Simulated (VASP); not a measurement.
Data:

```
CELL_PARAMETERS angstrom
      0.00000     2.14456     2.14456
      2.14456     0.00000     2.14456
      2.14456     2.14456     0.00000
ATOMIC_POSITIONS crystal
  Be 0.25000 0.25000 0.25000
  Be 0.75000 0.75000 0.75000
  C  0.00000 0.00000 0.00000
```

Calculation: optB88-vdW, VASP's PBE PAW potentials (set 64) (plane waves; VASP). Run with 520 eV cut-off, 9×9×9 Γ-centred mesh, Gaussian smearing of 0.050 eV, potentials Be C.

Problem. Give the stress tensor in GPa (positive for a compressed cell).

Solution. 
```
6.46  0.00  0.00
0.00  6.46  0.00
0.00  0.00  6.46
```
The pressure is its mean diagonal, 6.46 GPa.

The compound is Be2C in the antifluorite structure. This cell is one point of a volume scan, at 0.97 of the reference volume.
